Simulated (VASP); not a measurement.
Here is the system:

```yaml
crystal:
  lattice:
    - [0.00000, 3.19958, 3.19958]
    - [3.19958, 0.00000, 3.19958]
    - [3.19958, 3.19958, 0.00000]
  atoms:
    - { symbol: Mg, position: [0.00000, 0.00000, 0.00000] }
    - { symbol: Te, position: [0.25000, 0.25000, 0.25000] }
```

The numbers are results of optB86b-vdW, VASP's PBE PAW potentials (set 64) (plane waves; VASP 6.6.1), not measurements. Run with 520 eV cut-off, 7×7×7 Γ-centred mesh, Gaussian smearing of 0.050 eV, potentials Mg Te.

Unless said otherwise, spin-orbit coupling is left out, though it shifts the bands of the heavy elements here.

**Question.** Predict the energy per atom (σ→0), pressure, band gap (on the k-mesh) with the smallest direct gap where there is one.

**Answer.** 
```
Property                                     Result
-----------------------------------  --------------
band gap (on the k-mesh)                    2.55 eV
smallest direct gap (on the k-mesh)         2.55 eV
energy per atom (σ→0)                -1.582 eV/atom
pressure                                   1.17 GPa
```

The compound is MgTe in the zinc blende structure, whereas wurtzite is the usual form. This cell is one point of a volume scan, at 0.97 of the reference volume.
